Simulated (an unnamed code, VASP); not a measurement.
# Ta2Al (Ta2Al in the C11b ordering): VASP beside the unnamed code, part 2 of 2

Aim: how closely do two programs agree when they are given the same cell, functional and k mesh? The cell is generated by rule, not measured, and may not be a known phase. The cell is taken from a series of runs on this material, whose earlier steps may have relaxed, scaled, displaced or heated it; both programs get it as it stands.

VASP 6.6.1 and the unnamed code.

So far. Step 2 (unnamed code: single point, PBEsol): The run ends at a pressure of -5.53 GPa, with forces up to 0.82 eV/Å. Step 3 (VASP: single point, PBEsol): The run ends at a pressure of -5.41 GPa, with forces up to 0.82 eV/Å.

## Step 5: unnamed code: zone-centre phonons, PBEsol

Level of this step: the unnamed code beside VASP: Kohn-Sham DFT, plane waves, PBEsol (unnamed code).

Second derivatives magnify differences that forces hide, and they need a tight electronic threshold. The cell compared in this pair holds 51.08 Å³, against 52.87 Å³ for the pair before.

The cell is taken from a series of runs on this material, whose earlier steps may have relaxed, scaled, displaced or heated it; both programs get it as it stands.

Contents of input.yaml:

```yaml
crystal:
  lattice:
    - [3.4090784622, 0.0, 0.0]
    - [0.0, 3.4090784622, 0.0]
    - [1.7045392311, 1.7045392311, 4.3955329149]
  atoms:
    - { symbol: Al, position: [0.0, 0.0, 0.0] }
    - { symbol: Ta, position: [0.6680069301, 0.6680069301, 0.6639861398] }
    - { symbol: Ta, position: [0.3319930699, 0.3319930699, 0.3360138602] }
kpoints:
  mp_grid: { grid: [6, 6, 6] }
hamiltonian:
  xc: pbesol
scf:
  occupations: { method: methfessel_paxton, width: 0.2 }
output:
  eigenvalues: true
phonons:
  method: dfpt
  qmesh: [2, 2, 2]
  temperatures: { t_max: 1000, t_step: 50 }
  qpath:
    path:
      - [[0.0, 0.0, 0.0], [0.5, 0.5, 0.5], [0.5, 0.5, 0.75], [0.5, 0.0, 0.5], [0.0, 0.0, 0.0], [0.0, 0.0, 0.5], [0.42480985, 0.0, 0.71240493]]
      - [[0.57519015, 0.0, 0.28759507], [0.0, 0.0, 0.0]]
      - [[0.5, 0.5, 0.5], [0.57519015, 0.42480985, 0.5]]
      - [[0.42480985, 0.42480985, 0.92480985], [0.0, 0.0, 0.5]]
    npoints: 10
  electrical_resistivity:
    mesh: [8, 8, 8]
    temperatures: [20.0, 50.0, 77.0, 100.0, 150.0, 200.0, 300.0, 400.0, 600.0, 800.0]
  electron_occupations: "off"
```

Run with:

```
$ dft run input.yaml --threads 4 --pin off --max-ram 8192MiB --backend cpu --events-out ev --progress --plain --runs-dir out
```

Numbers of over 12 decimals in the logs are rounded to 6 here.

The log of the run:

```text
[...]
Crystal: 3 atoms, lattice volume = 51.084 Å³
Basis set: ecut = 420 eV, 1015 PW (Γ), exchange–correlation on 72×72×72 points (8 copies of the dense FFT grid, shifted against one another)
Bands: 19, of which v1, the nominal top of the filled ones, is band 15 counted from 1 (14 counted from 0)
Symmetry: 16 space group operations
k-points: 30 of 216
[...]
SCF iter   1: F=—  HF=-20137.878989 eV  |F-HF|=—  |Δ(HF+E_count)|=         —  Δρ=4.68e-3  dr2=8.11e-3  ethr=1.77e-3  ⟨swp⟩=5.0  Hψ=2640  notcnv=0
[...]
vibrations of 8 cells: unjudged by the run; compare a larger repeat
  the changes of the potential over all sites missed a rigid shift's by 0.00 % (the site terms' by 0.01 %)
  between the force constants' wavevectors the phonons are obtained by Fourier interpolation alone: phonons.electron_occupations is off
```

Run time: 55 s. Hardware: 4 threads of Arm Neoverse V1, shared host; peak memory 0.75 GiB.

## Step 6: VASP: zone-centre phonons, PBEsol

The same cell, functional, mesh and smearing now go to VASP, with its own data sets.

Contents of INCAR:

```
SYSTEM = Ta2Al
PREC = Accurate
ENCUT = 500
EDIFF = 1E-08
NELM = 120
ISMEAR = 1
SIGMA = 0.2
LREAL = .FALSE.
ALGO = Normal
GGA = PS
NBANDS = 18
LASPH = .TRUE.
LORBIT = 11
LWAVE = .FALSE.
LCHARG = .FALSE.
ISIF = 2
IBRION = 8
GGA_COMPAT = .FALSE.
```

Contents of POSCAR:

```
Ta2Al
1.0
    3.4090784622      0.0000000000      0.0000000000
    0.0000000000      3.4090784622      0.0000000000
    1.7045392311      1.7045392311      4.3955329149
Al Ta
1 2
Direct
    0.0000000000      0.0000000000      0.0000000000
    0.6680069301      0.6680069301      0.6639861398
    0.3319930699      0.3319930699      0.3360138602
```

Contents of KPOINTS:

```
Automatic mesh
0
Gamma
6 6 6
0 0 0
```

The projector-augmented-wave data sets are Al and Ta_pv (PBE family, release 64).

Run with:

```
$ mpirun -np 1 vasp_std
```

The log of the run:

```text
[banner, memory and clock lines left out]
running    1 mpi-ranks, on    1 nodes
[...]
[... a notice as in an earlier step ...]

 LDA part: xc-table for (Slater+PW92), standard interpolation
 POSCAR, INCAR and KPOINTS ok, starting setup
[...]
entering main loop
       N       E                     dE             d eps       ncg     rms          rms(c)
DAV:   1     0.175461440113E+03    0.17546E+03   -0.13058E+04  1096   0.126E+03
DAV:   2    -0.258429942484E+02   -0.20130E+03   -0.19827E+03  1298   0.359E+02
DAV:   3    -0.306857039528E+02   -0.48427E+01   -0.47784E+01  1340   0.517E+01
DAV:   4    -0.307461288348E+02   -0.60425E-01   -0.59927E-01  1432   0.560E+00
[...]
DAV:  13    -0.295275080653E+02   -0.42322E-07   -0.29883E-08  1324   0.139E-03    0.556E-04
DAV:  14    -0.295275080507E+02    0.14557E-07   -0.70096E-09   762   0.824E-04    0.273E-04
DAV:  15    -0.295275080589E+02   -0.81914E-08   -0.16365E-09   670   0.326E-04
   1 F= -.29527508E+02 E0= -.29524940E+02  d E =-.770498E-02
[...]
RMM:  11    -0.177775724048E+00   -0.87781E-07   -0.28178E-08  5263   0.293E-04    0.121E-05
RMM:  12    -0.177775750496E+00   -0.26448E-07   -0.37534E-08  5134   0.224E-04    0.358E-06
RMM:  13    -0.177775751608E+00   -0.11118E-08   -0.36082E-08  5396   0.186E-04    0.172E-06
 first order change of Fermi-energy  -0.54341E-04
 force on displaced ion       2 direction 1 :  -8.351   0.000   0.004
 Linear response progress:
  Degree of freedom:   4/  4
       N       E                     dE             d eps       ncg     rms          rms(c)
RMM:   1    -0.160640626351E+00   -0.16064E+00    0.13257E+01  1118   0.275E+01
RMM:   2    -0.196602992536E+00   -0.35962E-01   -0.41726E-02  1696   0.167E+00    0.173E-01
RMM:   3    -0.196085059113E+00    0.51793E-03   -0.45299E-03  1874   0.334E-01    0.110E-01
RMM:   4    -0.195795231441E+00    0.28983E-03   -0.74888E-04  1925   0.158E-01    0.619E-02
[...]
RMM:  14    -0.195304707186E+00   -0.51067E-07   -0.33499E-08  2220   0.189E-04    0.476E-06
RMM:  15    -0.195304726510E+00   -0.19324E-07    0.11436E-07  2338   0.176E-04    0.308E-06
RMM:  16    -0.195304734164E+00   -0.76537E-08   -0.16335E-09  2322   0.166E-04    0.120E-06
 first order change of Fermi-energy   0.34671E+00
 force on displaced ion       2 direction 3 :  -0.000  -0.000  -8.994
 Linear response finished
```

From OUTCAR (step 6):

```text
  Total       -0.0688082     -0.0688082      0.2105363      0.0000000     -0.0000000     -0.0000000
  in kB       -2.1580687     -2.1580687      6.6031645      0.0000000     -0.0000000     -0.0000000
  external PRESSURE =       0.7623424 kB  Pullay stress =       0.0000000 kB

 POSITION                                       TOTAL-FORCE (eV/Angst)
 -----------------------------------------------------------------------------------
      0.00000      0.00000      0.00000        -0.000000     -0.000000      0.000000
      3.40908      3.40908      2.91857        -0.000000     -0.000000      0.021757
      1.70454      1.70454      1.47696         0.000000      0.000000     -0.021757
 -----------------------------------------------------------------------------------
    total drift:                                0.000000      0.000000      0.000000

[... 1 part as in an earlier step ...]

[... 1 further part left out ...]
```

## Step 7: Comparison

What differs besides the data sets and the points named for the pairs above, as far as they apply: VASP's run holds the zone centre alone; the data sets hold 29 valence electrons in the unnamed code (on its default PAW (the set named soft_2) files) and 25 in VASP. Total energies have different zeros and are not compared.

The two programs side by side:

| quantity | unnamed code | VASP | difference |
| --- | --- | --- | --- |
| optical mode 1 to 2 (cm⁻¹) | 138.7 | 139.3 | -0.40 % |
| optical mode 3 (cm⁻¹) | 142.0 | 142.7 | -0.48 % |
| optical mode 4 to 5 (cm⁻¹) | 286.5 | 286.9 | -0.13 % |
| optical mode 6 (cm⁻¹) | 309.9 | 310.5 | -0.22 % |

Modes are paired by rising frequency, not by their patterns, so a pair may set unlike modes beside each other; they are those without the splitting of longitudinal modes.

## Step 8: What came out

```json
{
 "r.m.s. force difference (single point, PBEsol)": "0.94 % of the r.m.s. force",
 "r.m.s. difference of the optical zone-centre modes, each program's sorted by frequency (zone-centre phonons, PBEsol)": "0.56 cm⁻¹"
}
```

What this shows: The r.m.s. force difference is 0.94 % of the r.m.s. force (single point, PBEsol), within the 3 % picked in this series as the mark of a large difference. The data sets hold unlike numbers of valence electrons (29 in the unnamed code and 25 in VASP), so part of the differences may come from the potentials. How closely two codes agree says nothing of how well the functional describes the real material.

[Lines on the potential files, build, host, timing and source positions are cut from VASP's logs without a mark.]

[Logs are printed without paths, hosts, clocks, repeated set-up lines and the standing remarks that a program may print on its own settings, such as how far it seeks lower states.]

[Hosts, paths, dates, database ids (printed as entryN), source tags and the programs' standing remarks are cut or masked in the printed files.]

[VASP runs that did not converge can be left out without a line of their own.]
